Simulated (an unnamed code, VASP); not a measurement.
# Ga2AsP (ordered alloy, x = 0.5, built in the cubic cell of 8 atoms (invented)): VASP beside the unnamed code

Aim: how closely do two programs agree when they are given the same cell, functional and k mesh? The cell is generated by rule, not measured, and may not be a known phase. The cell is taken from a series of runs on this material, whose earlier steps may have relaxed, scaled, displaced or heated it; both programs get it as it stands.

Calculated with the unnamed code; plane waves, with VASP 6.6.1 beside it; r2SCAN.

### Step 1. The structure

The structure is tetragonal, space group P-4m2 (No. 115). The conventional cell has a = 3.931 Å, b = 3.931 Å, c = 5.554 Å, α = 90.00°, β = 90.00°, γ = 90.00°. P has 4 Ga at 2.38 Å nearest. Nearest to As lie 4 Ga at 2.43 Å. Ga has 2 P at 2.38 Å and 2 As at 2.43 Å nearest. Farther neighbours are not listed.

### Step 2. The unnamed code: relaxation of cell and atoms, r2SCAN, pair 1

The unnamed code runs on its PAW soft_1 files.

The relaxed volume is the usual yardstick between codes: in a stiff, nearly cubic crystal its relative difference is about their pressure difference at one cell divided by the bulk modulus.

input.yaml reads:

```yaml
crystal:
  lattice:
    - [3.9312635864, 0.0, 0.0]
    - [0.0, 3.9312635864, 0.0]
    - [0.0, 0.0, 5.5535284359]
  atoms:
    - { symbol: P, position: [0.0, 0.0, 0.0] }
    - { symbol: As, position: [0.5, 0.5, 0.5] }
    - { symbol: Ga, position: [0.0, 0.5, 0.7584940888] }
    - { symbol: Ga, position: [0.5, 0.0, 0.2415059112] }
kpoints:
  mp_grid: { grid: [6, 6, 4] }
hamiltonian:
  xc: r2scan
  pseudopotentials: { kind: paw, paw: { folder: soft_1 } }
scf:
  occupations: { method: gaussian, width: 0.02 }
output:
  forces: true
  stress: true
  eigenvalues: true
relax:
  adjacent_minimum: "off"
  f_tol: 0.005
  max_steps: 80
  cell: { stress_tol: 0.05 }
```

Launch:

```sh
> dft run input.yaml --threads 4 --pin off --max-ram 16384MiB --backend cpu --events-out ev --progress --plain --runs-dir out
```

Numbers of over 12 decimals in the logs are rounded to 6 here.

Output:

```text
Engine: dft, aarch64-unknown-linux-gnu
Pseudopotentials: kind: paw
Pseudopotential: P, paw, valence charge 5, recommended cutoff 500 eV (meta_gga), soft_1/P.paw
Pseudopotential: As, paw, valence charge 15, recommended cutoff 500 eV (meta_gga), soft_1/As.paw
Pseudopotential: Ga, paw, valence charge 13, recommended cutoff 500 eV (meta_gga), soft_1/Ga.paw
Functional definition: r2SCAN
  parameter k0 = 0.174
  parameter k1 = 0.065
  parameter a1 = 4.9479
  exchange = r2scan_x(k0 = k0, k1 = k1, a1 = a1)
  correlation = r2scan_c
Crystal: 4 atoms, lattice volume = 85.829 Å³
Basis set: ecut = 500 eV, 2173 PW (Γ), exchange–correlation on 120×120×180 points (64 copies of the dense FFT grid, shifted against one another)
Bands: 28, of which v1, the nominal top of the filled ones, is band 23 counted from 1 (22 counted from 0)
Symmetry: 8 space group operations
Space group: P-4m2 (ITA 115), of the structure as read, at distance tolerance 4.4e-5 Å
k-points: 30 of 144 (time reversal used)
Non-local potential: P, projectors of the file, l = 0: 2, l = 1: 2, l = 2: 1
Non-local potential: As, projectors of the file, l = 0: 2, l = 1: 2, l = 2: 3, l = 3: 1
Non-local potential: Ga, projectors of the file, l = 0: 2, l = 1: 2, l = 2: 3, l = 3: 1
PAW form: soft (Blöchl's): semilocal exchange-correlation on the pseudo side does not see the compensation charge
PAW frozen core: P, regenerated for the run's functional (the file was generated under x = pbe(κ = 0.804, μ = 0.219515), c = pbe(β = 0.066725))
PAW frozen core: As, regenerated for the run's functional (the file was generated under x = pbe(κ = 0.804, μ = 0.219515), c = pbe(β = 0.066725))
PAW frozen core: Ga, regenerated for the run's functional (the file was generated under x = pbe(κ = 0.804, μ = 0.219515), c = pbe(β = 0.066725))
PAW one-centre angular grid: P, 302 points (default); XC on 160 Gauss nodes
PAW one-centre angular grid: As, 590 points (default); XC on 160 Gauss nodes
PAW one-centre angular grid: Ga, 590 points (default); XC on 160 Gauss nodes
Initial density: superposition of atomic densities (chi_scale 0.1, normalization cell, long waves kept (reshape's long-wave potential 0.02 eV rms))
Initial wavefunctions: pseudopotential atomic-orbital guess
Functional: x = r2scan, c = r2scan; τ floored in thin density (d = 2e-4 eV/Å³)
iter 1 solved again at ethr=2.82e-3 eV; its pass at ethr=3.10e-3 eV (dr2=1.30e0 eV) is discarded
SCF iter   1: F=—  HF=-13206.233014 eV  |F-HF|=—  |Δ(HF+E_count)|=         —  Δρ=5.00e-2  dr2=1.29e0  dr2_τ=2.23e-2  ethr=2.82e-3  ⟨swp⟩=1.0  Hψ=5134  notcnv=0
preconditioner: auto → Resta (q_TF=auto, 2.459 Å⁻¹)  ε∞=3.5  [insulator: Δε(μ)=1.393 eV  Ē_g=15.191 eV  σ=0.020 eV  W_gap=1.00  n_scr=20 (ndim 8)  ℏωp=24.0 eV  f_vac=0.000  D(μ)=0.00/eV (n_scr^D=0)  ε∞_Penn≈3.5]
SCF iter   2: F=—  HF=-13206.211398 eV  |F-HF|=—  |Δ(HF+E_count)|=   2.16e-2  Δρ=2.79e-2  dr2=4.18e-1  dr2_τ=1.95e-3  ethr=2.80e-3  ⟨swp⟩=2.1  Hψ=999  notcnv=0
SCF iter   3: F=—  HF=-13206.226815 eV  |F-HF|=—  |Δ(HF+E_count)|=   1.54e-2  Δρ=4.02e-3  dr2=1.76e-2  dr2_τ=4.28e-4  ethr=9.10e-4  ⟨swp⟩=2.9  Hψ=1272  notcnv=0  defer=10
SCF iter   4: F=—  HF=-13206.220878 eV  |F-HF|=—  |Δ(HF+E_count)|=   5.94e-3  Δρ=2.56e-3  dr2=3.84e-3  dr2_τ=5.53e-5  ethr=3.83e-5  ⟨swp⟩=3.0  Hψ=1634  notcnv=0  defer=13
SCF iter   5: F=—  HF=-13206.221047 eV  |F-HF|=—  |Δ(HF+E_count)|=   1.69e-4  Δρ=7.54e-4  dr2=5.94e-4  dr2_τ=1.06e-5  ethr=8.34e-6  ⟨swp⟩=2.0  Hψ=1504  notcnv=0  defer=13
SCF iter   6: F=—  HF=-13206.221210 eV  |F-HF|=—  |Δ(HF+E_count)|=   1.63e-4  Δρ=1.44e-4  dr2=2.66e-5  dr2_τ=2.88e-7  ethr=1.29e-6  ⟨swp⟩=3.0  Hψ=1390  notcnv=0  defer=13
SCF iter   7: F=—  HF=-13206.221218 eV  |F-HF|=—  |Δ(HF+E_count)|=   7.06e-6  Δρ=4.69e-5  dr2=1.94e-6  dr2_τ=3.98e-8  ethr=5.79e-8  ⟨swp⟩=2.0  Hψ=1517  notcnv=0  defer=13
SCF iter   8: F=—  HF=-13206.221216 eV  |F-HF|=—  |Δ(HF+E_count)|=   1.85e-6  Δρ=2.08e-5  dr2=2.74e-7  dr2_τ=4.78e-9  ethr=4.21e-9  ⟨swp⟩=2.0  Hψ=1517  notcnv=0  defer=13
SCF iter   9: F=-13206.221216 eV  HF=-13206.221216 eV  |F-HF|=4.37e-9  |Δ(HF+E_count)|=   1.46e-7  Δρ=3.68e-6  dr2=8.07e-9  dr2_τ=1.17e-10  ethr=2.17e-10  ⟨swp⟩=7.8  Hψ=3889  notcnv=0
SCF 1 converged in 9 iterations: F = -13206.221216 eV  dr2 = 8.07e-9
  greatest PAW one-centre occupation: 0.999 electrons in one spin orbital (limit 2), on the As atom at site 1 (counted from 0), in its partial waves of l = 2
relax step   1: F+E_penalty+E_count = -13206.22121583 eV  Δ(F+E_penalty+E_count) = +0.000e0 eV  max|allowed force component| = 2.148e-3 eV/Å  Δτ_max = 0.0000 Å  P = -0.022 GPa  Ω = 85.829 Å³  (9 SCF iters, dr2 threshold 1.00e-7 eV, accepted)
Initial density: handed on by an earlier stage of this run
Initial wavefunctions: pseudopotential atomic-orbital guess (no wavefunctions were taken with the density)
iter 1 solved again at ethr=5.55e-7 eV; its pass at ethr=3.10e-3 eV (dr2=2.55e-4 eV) is discarded
SCF iter   1: F=—  HF=-13206.221218 eV  |F-HF|=—  |Δ(HF+E_count)|=         —  Δρ=4.62e-6  dr2=1.15e-8  dr2_τ=1.37e-10  ethr=5.55e-7  ⟨swp⟩=3.2  Hψ=6268  notcnv=0
eigensolver tolerance schedule: the retry pair's looser diagonalisation over-reported the residual by 22229.38 of it (diagonalisation noise at an unbounded share of the residual, at the tolerance the schedule requests for it); recorded, not acted on — ethr = c·dr2/N_el stays at c = 1.0e-1
preconditioner: auto → Resta (q_TF=auto, 2.459 Å⁻¹)  ε∞=3.6  [insulator: Δε(μ)=1.558 eV  Ē_g=14.990 eV  σ=0.020 eV  W_gap=1.00  n_scr=20 (ndim 8)  ℏωp=24.0 eV  f_vac=0.037  D(μ)=0.00/eV (n_scr^D=0)  ε∞_Penn≈3.6]
SCF iter   2: F=—  HF=-13206.221216 eV  |F-HF|=—  |Δ(HF+E_count)|=   1.92e-6  Δρ=2.24e-6  dr2=3.68e-9  dr2_τ=5.64e-11  ethr=2.50e-11  ⟨swp⟩=3.9  Hψ=2097  notcnv=0
SCF iter   3: F=—  HF=-13206.221216 eV  |F-HF|=—  |Δ(HF+E_count)|=   2.64e-9  Δρ=1.09e-6  dr2=7.86e-10  dr2_τ=2.14e-11  ethr=8.00e-12  ⟨swp⟩=2.7  Hψ=1442  notcnv=0
SCF iter   4: F=—  HF=-13206.221216 eV  |F-HF|=—  |Δ(HF+E_count)|=  2.46e-10  Δρ=3.66e-7  dr2=1.36e-10  dr2_τ=1.77e-12  ethr=1.71e-12  ⟨swp⟩=2.0  Hψ=1289  notcnv=0
SCF iter   5: F=-13206.221216 eV  HF=-13206.221216 eV  |F-HF|=2.18e-11  |Δ(HF+E_count)|=  1.09e-11  Δρ=2.06e-7  dr2=3.86e-11  dr2_τ=4.04e-13  ethr=1.00e-12  ⟨swp⟩=5.2  Hψ=3183  notcnv=0
SCF 2 converged in 5 iterations: F = -13206.221216 eV  dr2 = 3.86e-11
relax step   2: F+E_penalty+E_count = -13206.22121583 eV  Δ(F+E_penalty+E_count) = -1.883e-9 eV  max|allowed force component| = 2.140e-3 eV/Å  Δτ_max = 0.0000 Å  P = -0.021 GPa  Ω = 85.829 Å³  stress off target by 2.60e-2 GPa  SCF on the basis re-selected at this cell (its energy is not comparable with the rows above)  (5 SCF iters)
basis re-selected at this cell: Δ(F+E_penalty+E_count) = -1.883e-9 eV, ΔP = +0.000 GPa vs the last step (what re-selecting the basis moved, of the pressure what is left beyond the Pulay correction that the steps carried, after the strain that the cell walked since its last selection, with what the two solves' SCF thresholds leave and, on support functions, any second-order correction that the steps lacked; it is no m [...]
SCF converged after 5 iterations
Free energy (F): -13206.221216 eV
Harris-Foulkes:  -13206.221216 eV  (|F-HF|=2.18e-11)
Internal energy: -13206.221216 eV  (E = F + TS)
E sigma→0 (E₀):  -13206.221216 eV
Fermi energy:    8.078363 eV
--- Per-component energies (eV) ---
  E_band       = -408.566724
  E_kinetic    = 388.825981
  E_local      = -5544.129642  (includes V_loc(G=0)·N_el)
  E_nonlocal   = -543.168195
  E_hartree    = 3256.152730
  E_xc         = -249.233617
  E_vxc        = -258.991889  (∫ρ·V_xc dr)
  E_paw        = -6604.433980  (= ΣΔE_a)
  E_vpaw       = -976.418244  (= ΣTr[D̂ρ^β])
  E_aug_tail   = 0.000091  (compensation charges beyond the density's cutoff)
  E_vtau       = 13.009632  (kinetic-family band-sum trace: ∫τ·v_τ [+ j·A + Jᵃ·Aᵃ] dr)
  E_ewald      = -3907.380217
  E_core_change = -2.854367  (= ΣΔE_core)
  E_smearing   = -0.000000  (= −TS)
  E_closure    = 0.000000  (closes the sum)
  Σ components = -13206.221216   (vs F -13206.221216, Δ=0.00e0)
--- Forces (eV/Å), atoms counted from 1 ---
  atom   1  P      0.00000000    -0.00000000    -0.00000000
  atom   2  As    -0.00000000    -0.00000000    -0.00000000
  atom   3  Ga     0.00000000    -0.00000000    -0.00214010
  atom   4  Ga     0.00000000    -0.00000000     0.00214010
  max |Σ_I F_I| component: 2.61e-16 eV/Å
--- Stress (GPa, compression-positive) ---
       -0.019226       0.000000       0.000000
        0.000000      -0.019226       0.000000
        0.000000       0.000000      -0.026024
  P = ⅓ Tr σ = -0.0215 GPa (-0.215 kbar)
--- Band table (eV; the first three rows and the last of 30) ---
  k-point 0: bands = [... 19 lower, 4.4596, 7.2718, 7.2992, 7.2992, 8.8706, 9.1609, 9.2438, 11.3876, ... 1 higher]
  k-point 1: bands = [... 19 lower, 4.7189, 5.5734, 6.6382, 6.6382, 9.0567, 9.9052, 10.3853, 10.9742, ... 1 higher]
  k-point 2: bands = [... 19 lower, 5.2617, 5.2617, 5.7882, 5.7882, 9.4085, 9.8068, 11.1108, 11.2744, ... 1 higher]
  k-point 29: bands = [... 19 lower, 3.6164, 3.6164, 3.7805, 3.8134, 12.2756, 12.3978, 12.4264, 12.4264, ... 1 higher]
--- Relaxed structure (1 steps of the walk, 1 accepted, 1 SCFs on fresh bases) ---
  F+E_penalty+E_count = -13206.22121583 eV   max|allowed force component| = 2.140e-3 eV/Å   (the final SCF, on the basis selected at the relaxed cell)
  cell:  # Å, volume = 85.8289 Å³
    - [3.9312635864, 0.0, 0.0]
    - [0.0, 3.9312635864, 0.0]
    - [0.0, 0.0, 5.5535284359]
  atoms:
    - { symbol: P, position: [0.0, 0.0, 0.0] }
    - { symbol: As, position: [0.500000, 0.500000, 0.5] }
    - { symbol: Ga, position: [0.0, 0.500000, 0.7584940888] }
    - { symbol: Ga, position: [0.500000, 0.0, 0.2415059112] }
```

It took 11 s on 4 threads of Arm Neoverse V1, shared host; peak memory 0.55 GiB.

(Continued in part 2 of 2.)

[Lines on the potential files, build, host, timing and source positions are cut from VASP's logs without a mark.]

[Logs are printed without paths, hosts, clocks, repeated set-up lines and the standing remarks that a program may print on its own settings, such as how far it seeks lower states.]

[Hosts, paths, dates, database ids (printed as entryN), source tags and the programs' standing remarks are cut or masked in the printed files.]

[VASP runs that did not converge can be left out without a line of their own.]
